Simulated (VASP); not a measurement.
Wanted: the native input for a VASP 6.6.1 run.

| Item | Value |
| --- | --- |
| Task | single point |
| Functional | PBE |
| Potentials or basis | VASP PAW PBE potentials, release 64 (O, Ga_d, I, Bi_d) |
| Cutoff | 520 eV |
| k mesh | 4 × 2 × 3 |
| Occupations | fermi-dirac, width 0.05 eV |
| Spin | no spin polarisation |
| Dipole correction | no |
| Further INCAR settings | ALGO = Fast; EDIFF = 1e-06; NBANDS = 60 |

The structure of Ga2BiIO8 (a cell with a defect) lies in POSCAR:

```
Ga2BiIO8
1.0
    4.0517010000      0.0277100000      0.0568810000
    1.9720260000     -7.6737480000     -0.1170350000
   -0.0819950000     -0.1079600000     -5.9021650000
O Ga I Bi
8 2 1 1
Direct
    0.2157778870      0.6055873174      0.4957182238
    0.8433933411      0.3828931522     -0.0804939956
    0.8348061634      0.3955504100      0.4977335210
    0.2288118952      0.5968202484      0.9463800473
    0.6217357645      0.7916568335      0.7244743911
    0.3977308913      0.2042920993      0.2865416343
    1.0024447616     -0.0348173616      1.0308762819
    0.0430309590      0.9493094852      0.4532662520
    0.0746980264      0.8511851813      0.7489283069
    0.9399109808      0.1492870336      0.2380775984
    0.2556399202      0.4128486451      0.7505309176
    0.6342764207      0.6376844091      0.2633043777
```

The cell was built by a generator and needn't be a form met in nature.

These files were run (other wordings do the same):

INCAR

```
PREC = Accurate ; ENCUT = 520
EDIFF = 1E-6 ; ISMEAR = -1
SIGMA = 0.05 ; LREAL = False
LASPH = True ; NELM = 80
ALGO = Fast ; ISIF = 2
LWAVE = False ; LCHARG = False
GGA = PE ; NBANDS = 60
```

KPOINTS

```
Automatic mesh
0
Gamma
  4 2 3
```

Potentials or basis: VASP PAW PBE potentials, release 64 (O, Ga_d, I, Bi_d).

Launch:

```sh
$ cat potpaw_PBE.64/O/POTCAR potpaw_PBE.64/Ga_d/POTCAR potpaw_PBE.64/I/POTCAR potpaw_PBE.64/Bi_d/POTCAR > POTCAR
$ mpirun -np 1 vasp_std > vasp.out
```

Results of the run:

- Pressure: -10.6 GPa
- Largest force: 2.722 eV/Å
- Band gap on the k mesh: none (metal or under the smearing width)

Caveat: the k mesh is coarse (spacing up to 0.41 Å⁻¹), so the values aren't converged; spin-orbit coupling is left out, which moves the levels of the heavy elements.

It took 3.7 min on 1 thread of AMD EPYC 9R45 (Zen 5), on a shared host, peak memory 0.33 GiB.
